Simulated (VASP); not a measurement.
Calculation: LDA (Ceperley-Alder, Perdew-Zunger), VASP's LDA PAW potentials (set 64) (plane waves; VASP).

VASP input:

### KPOINTS
```
Automatic mesh
0
Gamma
8 8 8
0 0 0
```

**INCAR**
```
LASPH  =  .TRUE.
PREC  =  Accurate
NSW  =  60
ENCUT  =  520   ! plane-wave cut-off (eV)
LWAVE  =  .FALSE.
EDIFFG  =  -0.02   ! ionic stop
IBRION  =  2   ! conjugate gradients
LREAL  =  .FALSE.   ! projection in real space or not
ISIF  =  3   ! ions, shape and volume
ISMEAR  =  1
NELM  =  100   ! most electronic steps
EDIFF  =  1E-6   ! SCF stop (eV)
LMAXMIX  =  6   ! l cut-off of mixed one-centre charges
SYSTEM  =  Cu3Au
ALGO  =  Normal
SIGMA  =  0.1   ! width (eV)
LCHARG  =  .FALSE.
```

**POSCAR**
```
Cu3Au
1
    3.6726798063     0.0000000000     0.0000000000
   -0.0000000000     3.6726798063     0.0000000000
    0.0000000000    -0.0000000000     3.6726798063
Cu Au
3 1
Direct
  0.0000000000   0.5000000000   0.5000000000
  0.5000000000   0.0000000000   0.5000000000
  0.5000000000   0.5000000000   0.0000000000
  0.0000000000   0.0000000000   0.0000000000
```

POTCAR, in this order: Cu Au (LDA.64 set). Program: vasp_std.

The run wrote:

### OUTCAR
```
 ion  position               nearest neighbor table
   1  0.000  0.500  0.500-   2 2.60   3 2.60   4 2.60   3 2.60   4 2.60   2 2.60   4 2.60   4 2.60
                             2 2.60   3 2.60   3 2.60   2 2.60
   2  0.500  0.000  0.500-   1 2.60   3 2.60   4 2.60   3 2.60   4 2.60   1 2.60   3 2.60   3 2.60
                             1 2.60   4 2.60   4 2.60   1 2.60
   3  0.500  0.500  0.000-   1 2.60   2 2.60   4 2.60   1 2.60   2 2.60   2 2.60   4 2.60   2 2.60
                             1 2.60   4 2.60   1 2.60   4 2.60
   4  0.000  0.000  0.000-   1 2.60   2 2.60   3 2.60   1 2.60   2 2.60   1 2.60   3 2.60   1 2.60
                             2 2.60   3 2.60   2 2.60   3 2.60
  LATTYP: Found a simple cubic cell.
 ALAT       =     3.6726798063
 Subroutine PRICEL returns:
 Original cell was already a primitive cell.
 Subroutine GETGRP returns: Found 48 space group operations
The static configuration has the point symmetry O_h .
The dynamic configuration has the point symmetry O_h .
 Subroutine INISYM returns: Found 48 space group operations
 Subroutine IBZKPT returns following result:
 Found     35 irreducible k-points:

 Following reciprocal coordinates:
            Coordinates               Weight
  0.000000  0.000000  0.000000      1.000000
  0.125000  0.000000  0.000000      6.000000
  0.250000  0.000000  0.000000      6.000000
  0.375000  0.000000  0.000000      6.000000
  0.500000  0.000000  0.000000      3.000000
  0.125000  0.125000  0.000000     12.000000
  0.250000  0.125000  0.000000     24.000000
  0.375000  0.125000  0.000000     24.000000
  0.500000  0.125000  0.000000     12.000000
  0.250000  0.250000  0.000000     12.000000
  0.375000  0.250000  0.000000     24.000000
  0.500000  0.250000  0.000000     12.000000
  0.375000  0.375000  0.000000     12.000000
  0.500000  0.375000  0.000000     12.000000
  0.500000  0.500000  0.000000      3.000000
  0.125000  0.125000  0.125000      8.000000
  0.250000  0.125000  0.125000     24.000000
  0.375000  0.125000  0.125000     24.000000
  0.500000  0.125000  0.125000     12.000000
  0.250000  0.250000  0.125000     24.000000
  0.375000  0.250000  0.125000     48.000000
  0.500000  0.250000  0.125000     24.000000
  0.375000  0.375000  0.125000     24.000000
  0.500000  0.375000  0.125000     24.000000
  0.500000  0.500000  0.125000      6.000000
  0.250000  0.250000  0.250000      8.000000
  0.375000  0.250000  0.250000     24.000000
  0.500000  0.250000  0.250000     12.000000
  0.375000  0.375000  0.250000     24.000000
  0.500000  0.375000  0.250000     24.000000
  0.500000  0.500000  0.250000      6.000000
  0.375000  0.375000  0.375000      8.000000
  0.500000  0.375000  0.375000     12.000000
  0.500000  0.500000  0.375000      6.000000
  0.500000  0.500000  0.500000      1.000000
   k-points           NKPTS =     35   k-points in BZ     NKDIM =     35   number of bands    NBANDS=     26
   number of dos      NEDOS =    301   number of ions     NIONS =      4
   total plane-waves  NPLWV =  21952
   dimension x,y,z NGX =    28 NGY =   28 NGZ =   28
   dimension x,y,z NGXF=    56 NGYF=   56 NGZF=   56
   ions per type =               3   1
   PREC   = accura    normal or accurate (medium, high low for compatibility)
   ISTART =      0    job   : 0-new  1-cont  2-samecut
   ICHARG =      2    charge: 1-file 2-atom 10-const
   ISPIN  =      1    spin polarized calculation?
   LNONCOLLINEAR =      F non collinear calculations
   LSORBIT =      F    spin-orbit coupling
   INIWAV =      1    electr: 0-lowe 1-rand  2-diag
   ENCUT  =  520.0 eV  38.22 Ry    6.18 a.u.   6.83  6.83  6.83*2*pi/ulx,y,z
   NELM   =    100;   NELMIN=  2; NELMDL= -5     # of ELM steps
   EDIFF  = 0.1E-05   stopping-criterion for ELM
   LREAL  =      F    real-space projection
   NLSPLINE    = F    spline interpolate recip. space projectors
...
```

File OSZICAR:
```
       N       E                     dE             d eps       ncg     rms          rms(c)
DAV:   1     0.355305420189E+03    0.35531E+03   -0.20789E+04  1916   0.286E+03
DAV:   2     0.141304433631E+02   -0.34117E+03   -0.33245E+03  1830   0.451E+02
DAV:   3    -0.205220398762E+02   -0.34652E+02   -0.33130E+02  2298   0.184E+02
DAV:   4    -0.217471250816E+02   -0.12251E+01   -0.12148E+01  2628   0.380E+01
DAV:   5    -0.217611204202E+02   -0.13995E-01   -0.13988E-01  2726   0.352E+00    0.174E+01
DAV:   6    -0.198858638676E+02    0.18753E+01   -0.28271E+01  2070   0.125E+02    0.745E+00
DAV:   7    -0.187912330586E+02    0.10946E+01   -0.73962E+00  2242   0.912E+01    0.562E+00
DAV:   8    -0.187583812316E+02    0.32852E-01   -0.46209E-01  2702   0.980E+00    0.353E+00
DAV:   9    -0.187517294286E+02    0.66518E-02   -0.29099E-01  2826   0.135E+01    0.193E+00
DAV:  10    -0.187258769661E+02    0.25852E-01   -0.13008E-01  2984   0.984E+00    0.186E-01
DAV:  11    -0.187266342696E+02   -0.75730E-03   -0.10627E-02  2634   0.119E+00    0.202E-01
DAV:  12    -0.187264874893E+02    0.14678E-03   -0.38469E-04  2798   0.276E-01    0.442E-02
DAV:  13    -0.187264774702E+02    0.10019E-04   -0.11475E-04  2666   0.115E-01    0.108E-02
DAV:  14    -0.187264778134E+02   -0.34323E-06   -0.50807E-06  1512   0.274E-02
   1 F= -.18726478E+02 E0= -.18725416E+02  d E =-.187265E+02
       N       E                     dE             d eps       ncg     rms          rms(c)
DAV:   1    -0.188089845498E+02   -0.82507E-01   -0.13834E+00  2020   0.230E+01    0.225E+00
DAV:   2    -0.187518516577E+02    0.57133E-01   -0.64714E-01  1950   0.201E+01    0.924E-01
DAV:   3    -0.187290157267E+02    0.22836E-01   -0.14459E-01  2024   0.112E+01    0.503E-01
DAV:   4    -0.187272146177E+02    0.18011E-02   -0.59751E-03  2760   0.153E+00    0.350E-01
DAV:   5    -0.187263820557E+02    0.83256E-03   -0.30468E-03  2894   0.140E+00    0.126E-01
DAV:   6    -0.187262246446E+02    0.15741E-03   -0.56344E-04  2808   0.434E-01    0.489E-02
DAV:   7    -0.187262133019E+02    0.11343E-04   -0.15583E-04  2822   0.200E-01    0.120E-02
DAV:   8    -0.187262128365E+02    0.46544E-06   -0.15949E-05  2270   0.478E-02    0.292E-03
DAV:   9    -0.187262128287E+02    0.77835E-08   -0.35913E-07   970   0.112E-02
   2 F= -.18726213E+02 E0= -.18725268E+02  d E =0.264985E-03
       N       E                     dE             d eps       ncg     rms          rms(c)
DAV:   1    -0.187527100617E+02   -0.26497E-01   -0.41198E-01  2006   0.124E+01    0.128E+00
DAV:   2    -0.187362254013E+02    0.16485E-01   -0.21446E-01  1978   0.115E+01    0.563E-01
DAV:   3    -0.187278116402E+02    0.84138E-02   -0.49557E-02  1996   0.678E+00    0.263E-01
DAV:   4    -0.187273919049E+02    0.41974E-03   -0.20479E-03  2756   0.764E-01    0.197E-01
DAV:   5    -0.187271439864E+02    0.24792E-03   -0.99830E-04  2890   0.801E-01    0.694E-02
DAV:   6    -0.187270894924E+02    0.54494E-04   -0.17434E-04  2810   0.252E-01    0.310E-02
DAV:   7    -0.187270844083E+02    0.50841E-05   -0.54952E-05  2818   0.118E-01    0.660E-03
DAV:   8    -0.187270842810E+02    0.12732E-06   -0.52210E-06  1764   0.266E-02
   3 F= -.18727084E+02 E0= -.18726075E+02  d E =-.606468E-03
```

### OUTCAR
```
------------------------ aborting loop because EDIFF is reached ----------------------------------------
  FORCE on cell =-STRESS in cart. coord.  units (eV):
  Direction    XX          YY          ZZ          XY          YZ          ZX
  --------------------------------------------------------------------------------------
  Total       -0.0074204     -0.0074204     -0.0074204      0.0000000     -0.0000000     -0.0000000
  in kB       -0.2388951     -0.2388951     -0.2388951      0.0000000     -0.0000000     -0.0000000
  external PRESSURE =      -0.2388951 kB  Pullay stress =       0.0000000 kB
  volume of cell :       49.77
      direct lattice vectors                 reciprocal lattice vectors
     3.678262276  0.000000000 -0.000000000     0.271867508  0.000000000  0.000000000
     0.000000000  3.678262276 -0.000000000    -0.000000000  0.271867508 -0.000000000
    -0.000000000  0.000000000  3.678262276     0.000000000  0.000000000  0.271867508
  FREE ENERGIE OF THE ION-ELECTRON SYSTEM (eV)
  ---------------------------------------------------
  free  energy   TOTEN  =       -18.7270842810 eV

  energy  without entropy=      -18.7240573577  energy(sigma->0) =      -18.72607531

 reached required accuracy - stopping structural energy minimisation
```
(Selected blocks of OUTCAR.)

File CONTCAR:
```
Cu3Au
   1.00000000000000
     3.6782622762406851    0.0000000000000000   -0.0000000000000000
     0.0000000000000000    3.6782622762406851   -0.0000000000000000
    -0.0000000000000000    0.0000000000000000    3.6782622762406851
  Cu              Au
     3     1
Direct
     0.0000000000000000    0.5000000000000000    0.5000000000000000
     0.5000000000000000    0.0000000000000000    0.5000000000000000
     0.5000000000000000    0.5000000000000000    0.0000000000000000
     0.0000000000000000    0.0000000000000000    0.0000000000000000
```

The compound is Cu3Au in the L1_2 structure. This run relaxes it. Symmetry was kept, so distortions that lower it aren't found. The start is the result of an earlier pass.
